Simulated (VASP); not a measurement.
A 71-atom supercell of AlN (wurtzite) holds Ti on the Al site with a neighbouring N vacancy in charge state -1. It is relaxed twice, with the total moment held at 1 and at 3 μB. Method: PBE GGA, VASP's PBE PAW potentials (set 64) (plane waves; VASP 6.6.1). Run with PREC = Normal, LREAL = Auto, ISYM = 0, NELECT = 285.0, EDIFF = 1E-5, 400 eV cut-off, 1×1×1 Γ-centred mesh, Gaussian smearing of 0.050 eV, potentials Al N Ti.

The cell is charged, with a uniform compensating background. The supercell is sampled at Γ alone, which is coarse: total energies, pressure and levels can be off, energies of defects by several tenths of an eV.

Task: Which spin state lies lower, and by how much?

Result: The state with 1 μB lies lower, by 0.62 eV.

The cell is a supercell with a defect, built from AlN (wurtzite).
